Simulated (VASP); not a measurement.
An input for the unnamed code (written as the equivalent of a VASP run, and not itself run):

Unnamed-code input:
```yaml
crystal:
  lattice:
    - [-1.8224700, 1.8224700, 4.4487050]
    - [1.8224700, -1.8224700, 4.4487050]
    - [1.8224700, 1.8224700, -4.4487050]
  atoms:
    - { symbol: Lu, position: [0.0000000, 0.0000000, 0.0000000] }
    - { symbol: Au, position: [0.6639400, 0.6639400, 0.0000000] }
    - { symbol: Au, position: [0.3360600, 0.3360600, 0.0000000] }
kpoints:
  mp_grid: { grid: [10, 10, 10] }
hamiltonian:
  xc: pbesol
  pseudopotentials: { kind: paw }
magnetization: { noncollinear: true, spin_orbit: true }
scf:
  occupations: { method: gaussian, width: 0.2 }
  max_iter: 100
output: { forces: true, stress: true, eigenvalues: true }
```

Question: Translate this input to VASP (INCAR, KPOINTS, POSCAR, choice of POTCAR).

Answer: One answer among several that fit: 
**POSCAR**
```
LuAu2
1
   -1.8224700000     1.8224700000     4.4487050000
    1.8224700000    -1.8224700000     4.4487050000
    1.8224700000     1.8224700000    -4.4487050000
Lu Au
1 2
Direct
  0.0000000000   0.0000000000   0.0000000000
  0.6639400000   0.6639400000   0.0000000000
  0.3360600000   0.3360600000   0.0000000000
```

INCAR:
```
ALGO  =  Normal
EDIFF  =  1E-6
ENCUT  =  300
GGA  =  PS
GGA_COMPAT  =  .False.
ISIF  =  2
ISMEAR  =  0
LASPH  =  .True.
LCHARG  =  .False.
LMAXMIX  =  6
LNONCOLLINEAR  =  .True.
LORBIT  =  11
LREAL  =  .False.
LSORBIT  =  .True.
LWAVE  =  .False.
MAGMOM  =  9*0.0
NELM  =  100
PREC  =  Accurate
SIGMA  =  0.2
SYSTEM  =  LuAu2
```

### KPOINTS
```
kpoints
0
gamma
 10 10 10
```

POTCAR, in this order: Lu_3 Au (PBE.64 set). Program: vasp_ncl.

The two are equivalent in intent, not identical: each code has its own PAW files, so the cut-off isn't converted (ENCUT is set for VASP's; basis.ecutwfc is left out, and the unnamed code then takes the one that its files recommend); the unnamed code stops its SCF on the density residual and VASP on the energy change (EDIFF).

The structure comes from a computed database's LuAu2 entry (I4/mmm); how it stands against other phases isn't given here. The cell was not relaxed at this level. The run is one of a series of settings (GGA_COMPAT = .FALSE., LNONCOLLINEAR = .TRUE., LSORBIT = .TRUE., MAGMOM = 0.0 0.0 0.0 0.0 0.0 0.0 0.0 0.0 0.0, program vasp_ncl against the base run), some of them coarse on purpose.
